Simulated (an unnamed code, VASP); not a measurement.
# Ta (Ta(100) film of 4 layers): VASP beside the unnamed code, part 3 of 3

One calculation is typed for both programs; each brings its own data sets. How far apart do they land? The cell is taken from a series of runs on this material, whose earlier steps may have relaxed, scaled, displaced or heated it; both programs get it as it stands.

VASP 6.6.1 and the unnamed code.

So far: The starting structure; VASP: zone-centre phonons, LDA.

### Step 3. The unnamed code: zone-centre phonons, LDA

Level of this step: the unnamed code beside VASP: Kohn-Sham DFT, plane waves, LDA (unnamed code).

The unnamed code runs on its default PAW (the set named soft_2) files.

The same cell, functional (in two slightly different forms), mesh and smearing now go to the unnamed code, which takes its cutoff from its data sets.

The input, input.yaml:

```yaml
crystal:
  lattice:
    - [3.0858718258, 0.0, 0.0]
    - [0.0, 3.0858718258, 0.0]
    - [0.0, 0.0, 33.730000104]
  atoms:
    - { symbol: Ta, position: [0.0, 0.0, 0.1609998188] }
    - { symbol: Ta, position: [0.5, 0.5, 0.2111725911] }
    - { symbol: Ta, position: [0.0, 0.0, 0.262144929] }
    - { symbol: Ta, position: [0.5, 0.5, 0.3123177013] }
  periodic: [true, true, false]
kpoints:
  mp_grid: { grid: [6, 6, 1] }
hamiltonian:
  xc: lda
scf:
  occupations: { method: methfessel_paxton, width: 0.2 }
output:
  eigenvalues: true
phonons:
  method: dfpt
  qmesh: [2, 2, 1]
  temperatures: { t_max: 1000, t_step: 50 }
  qpath:
    path: [[0.0, 0.0, 0.0], [0.0, 0.5, 0.0], [0.5, 0.5, 0.0], [0.0, 0.0, 0.0]]
    npoints: 10
```

Launch:

```
$ dft run input.yaml --threads 4 --pin off --max-ram 16384MiB --backend cpu --events-out ev --progress --plain --runs-dir out
```

Numbers of over 12 decimals in the logs are rounded to 6 here.

The log of the run:

```text
Warning: crystal.symmetry: narrowed to the stabiliser of the run's FFT grids — unitary ops 16 → 8. A phonons.method: dfpt run fills in the rows of the dynamical matrix that it does not solve by its symmetry operations, which is exact only for operations that map its FFT grids onto themselves: filled in by any other, the frequencies could depend on the order in which like atoms are typed, or, by more than the grids' own error, on where the crystal sits among the grids' points. Excluded: 8 operations. The run can therefore solve more perturbations, solve them on more k-points, or both, and cost more. [rest of the remark cut]
Engine: dft, aarch64-unknown-linux-gnu
Pseudopotentials: kind: paw
Pseudopotential: Ta, paw, valence charge 13, recommended cutoff 420 eV (normal), Ta.paw
Functional definition: SPW92
  exchange = slater_x
  correlation = pw_c
Crystal: 4 atoms, lattice volume = 321.197 Å³
Basis set: ecut = 420 eV, 6313 PW (Γ), exchange–correlation on 48×48×480 points (8 copies of the dense FFT grid, shifted against one another)
Bands: 32, of which v1, the nominal top of the filled ones, is band 26 counted from 1 (25 counted from 0)
Symmetry: 16 space group operations
k-points: 10 of 36 (irreducible under 8 space group operations)
Non-local potential: Ta, projectors of the file, l = 0: 3, l = 1: 2, l = 2: 2, l = 3: 1
PAW form: soft (Blöchl's): semilocal exchange-correlation on the pseudo side does not see the compensation charge
PAW frozen core: Ta, regenerated for the run's functional, and the local potential with it (the file was generated under x = pbe(κ = 0.804, μ = 0.219515), c = pbe(β = 0.066725))
PAW one-centre angular grid: Ta, 590 points (default); XC on 64 Gauss nodes
Initial density: superposition of atomic densities (neutral atoms: chi_scale 0, normalization atom), corrected by the library's trained network
Initial wavefunctions: pseudopotential atomic-orbital guess
Functional: x = slater, c = lda
SCF iter   1: F=—  HF=-38726.531527 eV  |F-HF|=—  |Δ(HF+E_count)|=         —  Δρ=8.10e-3  dr2=1.83e0  ethr=1.77e-3  ⟨swp⟩=11.8  Hψ=2163  notcnv=0
preconditioner: auto → LDOS  [metal: Δε(μ)=0.131 eV  Ē_g=3.755 eV  σ=0.200 eV  W_gap=0.47  n_scr=20 (ndim 8)  ℏωp=9.3 eV  f_vac=0.710  D(μ)=2.65/eV (n_scr^D=12)  β→1.0]
SCF iter   2: F=—  HF=-38726.533142 eV  |F-HF|=—  |Δ(HF+E_count)|=   1.62e-3  S|Δr|=    0.00e0  Δρ=8.37e-3  dr2=2.35e0  ethr=1.77e-3  ⟨swp⟩=3.7  Hψ=648  notcnv=0  defer=4
SCF iter   3: F=—  HF=-38726.402938 eV  |F-HF|=—  |Δ(HF+E_count)|=   1.30e-1  S|Δr|=    0.00e0  Δρ=1.22e-3  dr2=1.18e-2  ethr=1.77e-3  ⟨swp⟩=3.1  Hψ=480  notcnv=0  defer=4
SCF iter   4: F=—  HF=-38726.405110 eV  |F-HF|=—  |Δ(HF+E_count)|=   2.17e-3  S|Δr|=    0.00e0  Δρ=7.09e-4  dr2=2.36e-3  ethr=2.28e-5  ⟨swp⟩=3.5  Hψ=715  notcnv=0  defer=4
SCF iter   5: F=—  HF=-38726.404269 eV  |F-HF|=—  |Δ(HF+E_count)|=   8.40e-4  S|Δr|=    0.00e0  Δρ=2.35e-4  dr2=1.76e-4  ethr=4.55e-6  ⟨swp⟩=3.2  Hψ=593  notcnv=0  defer=4
SCF iter   6: F=—  HF=-38726.404309 eV  |F-HF|=—  |Δ(HF+E_count)|=   3.92e-5  S|Δr|=    0.00e0  Δρ=1.67e-4  dr2=8.74e-5  ethr=3.39e-7  ⟨swp⟩=3.7  Hψ=732  notcnv=0  defer=4
SCF iter   7: F=—  HF=-38726.404284 eV  |F-HF|=—  |Δ(HF+E_count)|=   2.41e-5  S|Δr|=    0.00e0  Δρ=4.06e-5  dr2=4.30e-6  ethr=1.68e-7  ⟨swp⟩=3.9  Hψ=817  notcnv=0  defer=4
SCF iter   8: F=—  HF=-38726.404233 eV  |F-HF|=—  |Δ(HF+E_count)|=   5.13e-5  S|Δr|=    0.00e0  Δρ=2.08e-5  dr2=1.00e-6  ethr=8.27e-9  ⟨swp⟩=3.3  Hψ=750  notcnv=0
SCF iter   9: F=—  HF=-38726.404233 eV  |F-HF|=—  |Δ(HF+E_count)|=   2.65e-7  S|Δr|=    0.00e0  Δρ=6.10e-6  dr2=7.15e-8  ethr=1.93e-9  ⟨swp⟩=4.0  Hψ=779  notcnv=0
SCF iter  10: F=—  HF=-38726.404233 eV  |F-HF|=—  |Δ(HF+E_count)|=   1.14e-8  S|Δr|=    0.00e0  Δρ=5.56e-7  dr2=8.92e-10  ethr=1.37e-10  ⟨swp⟩=3.4  Hψ=732  notcnv=0
SCF iter  11: F=—  HF=-38726.404233 eV  |F-HF|=—  |Δ(HF+E_count)|=   3.63e-9  S|Δr|=    0.00e0  Δρ=1.24e-7  dr2=6.63e-11  ethr=1.71e-12  ⟨swp⟩=4.7  Hψ=1012  notcnv=0
SCF iter  12: F=-38726.404233 eV  HF=-38726.404233 eV  |F-HF|=2.91e-11  |Δ(HF+E_count)|=  4.51e-10  S|Δr|=    0.00e0  Δρ=2.95e-8  dr2=3.65e-12  ethr=1.00e-12  ⟨swp⟩=17.6  Hψ=2564  notcnv=0
SCF 1 converged in 12 iterations: F = -38726.404233 eV  dr2 = 3.65e-12
  greatest PAW one-centre occupation: 1.000 electrons in one spin orbital (limit 2), on the Ta atom at site 2 (counted from 0), in its partial waves of l = 0
phonons: the bands overlap, so this run is a metal and interpolates without the dipole-dipole term. If the crystal is really an insulator or semiconductor, its LO-TO splitting is missing
NSCF: frozen V_eff on 10 k-points
WARN: eigensolver did not converge (k=0): 1 band(s) unlocked after 2 eigensolves, warm-restarted (20 sweeps on the last) at ethr=1.51e-12 eV (storage-precision floor; scheduled 1.00e-12 eV) (lowest unlocked band 31, counted from 0; max residual 1.41e-5 eV among the unlocked bands, 1.41e-5 eV over every band; other slots of this pass that fall short are told together in one closing line; warning suppressed until the next SCF loop or pass starts)
WARN: eigensolver did not converge in 3 slots of this pass, the one above among them; of largest residual over every band (k=1): 1 band(s) unlocked (lowest unlocked band 31, counted from 0; max residual 1.93e-2 eV among the unlocked bands, 1.93e-2 eV over every band); of lowest unlocked band (k=0): band 31
NSCF: frozen V_eff on 16 k-points
DFPT response loops at q = (0, 0, 0) (fractional): preconditioner auto → none (partly filled bands, converged f_vac=0.709); β = 0.50; Broyden in place of MSR1
NSCF: frozen V_eff on 32 k-points
DFPT response loops at q = (0, -0.5, 0) (fractional): mixed as the last ones told, above
NSCF: frozen V_eff on 32 k-points
DFPT response loops at q = (-0.5, -0.5, 0) (fractional): mixed as the last ones told, above
SCF converged after 12 iterations
Stability not checked: this state was not tested for a lower state beside it, because cold or Methfessel-Paxton smearing, or corrected tetrahedra, fill the levels in a way that the test cannot read (fill_not_monotonic; see scf.lower_state_search)
Free energy (F): -38726.404233 eV
Harris-Foulkes:  -38726.404233 eV  (|F-HF|=2.91e-11)
Internal energy: -38726.420131 eV  (E = F + TS)
E sigma→0 (E₀):  -38726.408207 eV
Entropy (-TS):   0.015898 eV (3.975 meV/atom)
Fermi energy:    -4.417906 eV
--- Per-component energies (eV) ---
  E_band       = -1639.777066
  E_kinetic    = 1467.102334
  E_local      = -160895.169424  (includes V_loc(G=0)·N_el)
  E_nonlocal   = 84.567044
  E_hartree    = 79494.900566
  E_xc         = -865.358453
  E_vxc        = -813.678498  (∫ρ·V_xc dr)
  E_paw        = -32596.176547  (= ΣΔE_a)
  E_vpaw       = -472.400099  (= ΣTr[D̂ρ^β])
  E_aug_tail   = 0.000582  (compensation charges beyond the density's cutoff)
  E_ewald      = 74582.678156
  E_core_change = 1.035611  (= ΣΔE_core)
  E_smearing   = 0.015898  (= −TS)
  E_closure    = 0.000000  (closes the sum)
  Σ components = -38726.404233   (vs F -38726.404233, Δ=0.00e0)
--- Band table (eV; the first three rows and the last of 10) ---
  k-point 0: bands = [... 22 lower, -5.2450, -4.8903, -4.5621, -4.2988, -4.2988, -3.5586, -3.5586, -2.8476, ... 2 higher]
  k-point 1: bands = [... 22 lower, -5.4772, -5.0111, -4.7507, -4.4592, -4.3633, -3.7886, -3.5030, -3.1629, ... 2 higher]
  k-point 2: bands = [... 22 lower, -5.2641, -5.2536, -5.2211, -5.0990, -4.5684, -3.7460, -3.6630, -3.2006, ... 2 higher]
  k-point 9: bands = [... 22 lower, -6.4179, -6.4179, -4.6019, -4.6019, -1.9901, -1.9901, -1.5787, -1.5787, ... 2 higher]
--- Phonons (Γ-DFPT): 8 representative perturbations + reference (Σ response iterations 36) ---
  ASR residual: 9.691e-5 → 0.000e0 eV/Å²; symmetrization residual: 3.605e-5 eV/Å²
  The last average, over the group as it would stand without the narrowing to the FFT grids, took up to 6.478e-6 eV/Å² of the zone centre's force constants
  ASR residual per site (eV/Å²): 8.38e-5 7.93e-5 7.42e-5 9.69e-5
  Γ frequencies (cm⁻¹): -22.64 -22.64 0.00 0.00 0.00 61.33 61.33 88.66 140.85 149.81 149.81 219.42
--- Phonons (arbitrary-q DFPT): 3 irreducible q on the 2×2×1 mesh ---
  q = [0.0000, 0.0000, 0.0000] (star 1, of the zone-centre solve; hermiticity 4.21e-6, symmetrization 3.47e-13, taken by the last average 3.78e-7): -22.64 -22.64 -0.00 0.00 0.00 61.33 61.33 88.66 140.85 149.81 149.81 219.42
  q = [0.0000, -0.5000, 0.0000] (star 2, 12 solved perturbations on 16 of 36 k-point pairs; hermiticity 2.62e-6, symmetrization 4.53e-9, taken by the last average 5.72e-7): 9.79 9.79 23.01 23.01 86.94 86.94 115.50 115.50 130.86 130.86 202.45 202.45
  q = [-0.5000, -0.5000, 0.0000] (star 1, 8 solved perturbations in 104 linear systems a pass and spin channel, the states on 16 of 36 k-point pairs; hermiticity 8.44e-6, symmetrization 6.08e-9, taken by the last average 3.63e-7): 50.16 50.16 59.33 59.33 120.83 120.83 159.86 159.86 161.20 161.20 201.30 201.30
  sum rule: each row above includes the acoustic sum rule's correction from the zone centre's row sums; it moved no ω² by more than (0.38 cm⁻¹)²
  mesh force constants: q→R imaginary residual 1.24e-17; ASR residual 9.691e-5 → 0.000e0 eV/Å²; symmetrization residual 5.329e-15 eV/Å²
  interpolated dispersion: 31 rows × 12 modes
  density of states and harmonic sums: on the 20×20×1 q-mesh, interpolated from the force constants of a 2×2×1 supercell (no non-analytic term)
  largest difference from the sums on the solved wave vectors: F 3.11e-2 eV, S 7.57e-5 and C_V 4.46e-5 eV/K
  zero-point energy: 0.075116 eV/cell   skipped modes (ω ≤ 0): 52, of them read as no rigid motion or as one in doubt: 49 (7.250e-1 modes/cell left out, lowest -51.13 cm⁻¹)   left out of the sums: 6.10e-2 of the cell's modes: C_V's classical limit lies that fraction below 3 k_B per atom; for a crystal, a wire or a layer, F and S can be off by more, and a phonons.interpolated_qmesh denser along its periods is the remedy for the sampling
```

Run time: 2.1 min. Hardware: 4 threads of Arm Neoverse V2, shared host; peak memory 1 GiB.

The column dr2 measures how far the density is from self-consistency, as an energy; F and HF (Harris–Foulkes) agree once it is small.

### Step 4. Side by side

Known differences besides the potentials themselves: the unnamed code cuts the interaction across the vacuum, VASP repeats the sheet without a dipole correction; VASP's run holds the zone centre alone; the data sets hold 52 valence electrons in the unnamed code (on its default PAW (the set named soft_2) files) and 44 in VASP; the cutoff is 420 eV in the unnamed code and 500 eV in VASP; VASP's log shows a relativistic correction to its local exchange, the unnamed code's none. Total energies have different zeros and are not compared.

Both answers:

| quantity | unnamed code | VASP | difference |
| --- | --- | --- | --- |
| optical mode 1 to 2 (imaginary, printed as negative) (cm⁻¹) | -22.6 | -23.0 | +0.3 |
| optical mode 3 to 4 (cm⁻¹) | 61.3 | 60.9 | +0.66 % |
| optical mode 5 (cm⁻¹) | 88.7 | 86.6 | +2.34 % |
| optical mode 6 (cm⁻¹) | 140.8 | 139.5 | +0.97 % |
| optical mode 7 to 8 (cm⁻¹) | 149.8 | 149.3 | +0.34 % |
| optical mode 9 (cm⁻¹) | 219.4 | 219.9 | -0.20 % |

Modes are paired by rising frequency, not by their patterns, so a pair may set unlike modes beside each other; they are those without the splitting of longitudinal modes. Where the cell holds vacuum, a pressure given here is an average over it and none of the material.

### Step 5. Results

- r.m.s. difference of the optical zone-centre modes, each program's sorted by frequency (zone-centre phonons, LDA): 0.89 cm⁻¹
- difference in optical mode 5 (zone-centre phonons, LDA): +2.3 %

**Reading.** The r.m.s. difference of the optical zone-centre modes, each program's sorted by frequency is 0.89 cm⁻¹ (zone-centre phonons, LDA). The data sets hold unlike numbers of valence electrons (52 in the unnamed code and 44 in VASP), so part of the differences may come from the potentials. Among the rows given in per cent, the largest difference of the zone-centre phonons, LDA pair is in optical mode 5, +2.3 %. How closely two codes agree says nothing of how well the functional describes the real material.

[Lines on the potential files, build, host, timing and source positions are cut from VASP's logs without a mark.]

[Logs are printed without paths, hosts, clocks, repeated set-up lines and the standing remarks that a program may print on its own settings, such as how far it seeks lower states.]

[Hosts, paths, dates, database ids (printed as entryN), source tags and the programs' standing remarks are cut or masked in the printed files.]

[VASP runs that did not converge can be left out without a line of their own.]
